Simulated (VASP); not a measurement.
OSZICAR of a VASP run on In8As4Sb4 (ordered alloy cell):

**OSZICAR**
```
       N       E                     dE             d eps       ncg     rms          rms(c)
DAV:   1     0.394518158699E+04    0.39452E+04   -0.61449E+00  1114   0.134E+01    0.376E+00
DAV:   2     0.394447737029E+04   -0.70422E+00   -0.91763E+00   860   0.150E+01    0.681E+00
DAV:   3     0.394429439165E+04   -0.18298E+00   -0.21287E-01  1232   0.162E+00    0.781E+00
DAV:   4     0.394473711004E+04    0.44272E+00   -0.73792E-02   944   0.130E+00    0.755E+00
DAV:   5     0.394690746561E+04    0.21704E+01   -0.39700E-01   948   0.371E+00    0.683E+00
DAV:   6     0.394776315336E+04    0.85569E+00   -0.25495E-01   884   0.105E+00    0.647E+00
DAV:   7     0.394793337650E+04    0.17022E+00   -0.14952E-02  1028   0.589E-01    0.623E+00
DAV:   8     0.394790486779E+04   -0.28509E-01   -0.98344E-04  1086   0.133E-01    0.631E+00
DAV:   9     0.394832222049E+04    0.41735E+00   -0.33588E-02   896   0.492E-01    0.533E+00
DAV:  10     0.394848987821E+04    0.16766E+00   -0.12139E-02   884   0.472E-01    0.435E+00
DAV:  11     0.394870037606E+04    0.21050E+00   -0.77883E-03   928   0.237E-01    0.360E+00
DAV:  12     0.394881883382E+04    0.11846E+00   -0.15424E-03   896   0.140E-01    0.312E+00
DAV:  13     0.394903958461E+04    0.22075E+00   -0.30037E-03  1084   0.183E-01    0.175E+00
DAV:  14     0.394919642092E+04    0.15684E+00   -0.33818E-03   898   0.208E-01    0.788E-01
DAV:  15     0.394925863265E+04    0.62212E-01   -0.60804E-04  1048   0.877E-02    0.466E-01
DAV:  16     0.394928561732E+04    0.26985E-01   -0.34978E-04   940   0.524E-02    0.145E-01
DAV:  17     0.394931552284E+04    0.29906E-01   -0.18315E-04   916   0.423E-02    0.895E-02
DAV:  18     0.394931706730E+04    0.15445E-02   -0.67051E-05   878   0.262E-02    0.117E-01
DAV:  19     0.394933340628E+04    0.16339E-01   -0.13157E-05   776   0.127E-02    0.776E-02
DAV:  20     0.394933848081E+04    0.50745E-02   -0.73439E-06   712   0.994E-03    0.625E-02
DAV:  21     0.394934646827E+04    0.79875E-02   -0.36445E-06   740   0.806E-03    0.452E-02
DAV:  22     0.394935095911E+04    0.44908E-02   -0.35549E-06   724   0.882E-03    0.336E-02
DAV:  23     0.394935238381E+04    0.14247E-02   -0.21683E-06   644   0.573E-03    0.311E-02
DAV:  24     0.394935548372E+04    0.30999E-02   -0.78477E-07   502   0.334E-03    0.211E-02
DAV:  25     0.394935703962E+04    0.15559E-02   -0.28471E-07   502   0.267E-03    0.163E-02
DAV:  26     0.394935882299E+04    0.17834E-02   -0.27550E-07   502   0.216E-03    0.950E-03
DAV:  27     0.394936005147E+04    0.12285E-02   -0.29746E-07   502   0.220E-03    0.350E-03
DAV:  28     0.394935994583E+04   -0.10564E-03   -0.10345E-07   502   0.150E-03    0.265E-03
DAV:  29     0.394936049827E+04    0.55244E-03   -0.54845E-08   502   0.125E-03    0.129E-03
DAV:  30     0.394936059939E+04    0.10113E-03   -0.33851E-08   502   0.898E-04    0.169E-03
DAV:  31     0.394936048445E+04   -0.11494E-03   -0.26148E-08   502   0.698E-04    0.235E-03
DAV:  32     0.394936027322E+04   -0.21123E-03   -0.22785E-08   502   0.743E-04    0.204E-03
DAV:  33     0.394936020963E+04   -0.63589E-04   -0.16113E-08   496   0.581E-04    0.208E-03
DAV:  34     0.394936007093E+04   -0.13870E-03   -0.10440E-08   502   0.457E-04    0.182E-03
DAV:  35     0.394936014349E+04    0.72560E-04   -0.78003E-09   490   0.414E-04    0.162E-03
DAV:  36     0.394936010080E+04   -0.42688E-04   -0.53208E-09   502   0.296E-04    0.122E-03
DAV:  37     0.394936007748E+04   -0.23322E-04   -0.38646E-09   502   0.315E-04    0.484E-04
DAV:  38     0.394936016188E+04    0.84396E-04   -0.27383E-09   502   0.215E-04    0.402E-04
DAV:  39     0.394936014639E+04   -0.15485E-04   -0.18769E-09   502   0.192E-04    0.410E-04
DAV:  40     0.394936014820E+04    0.18113E-05   -0.13179E-09   502   0.165E-04    0.311E-04
DAV:  41     0.394936016073E+04    0.12526E-04   -0.94755E-10   502   0.162E-04    0.157E-04
DAV:  42     0.394936016504E+04    0.43137E-05   -0.74134E-10   502   0.124E-04    0.938E-05
DAV:  43     0.394936016250E+04   -0.25402E-05   -0.56686E-10   502   0.106E-04    0.658E-05
DAV:  44     0.394936016910E+04    0.65951E-05   -0.37821E-10   502   0.858E-05    0.122E-04
DAV:  45     0.394936015801E+04   -0.11088E-04   -0.26306E-10   502   0.765E-05    0.128E-04
DAV:  46     0.394936015752E+04   -0.49414E-06   -0.21445E-10   502   0.631E-05
   1 F= 0.39493602E+04 E0= 0.39493640E+04  d E =-.765345E-02
```

**Question.** Which electronic solver shows in the log?

**Answer.** It is blocked Davidson (ALGO = Normal, or the opening steps of other solvers). The INCAR had ALGO = Normal.

**Question.** Can the final energy be trusted as converged?

**Answer.** The calculation finished and met its thresholds. It stopped with EDIFF = 1E-6, NELM = 200 (modified Becke-Johnson potential (mBJ), plane waves, VASP's PBE PAW potentials (set 64)). mBJ is a potential without an energy functional, so only the levels count.

The cell's shape comes from a PBE relaxation.
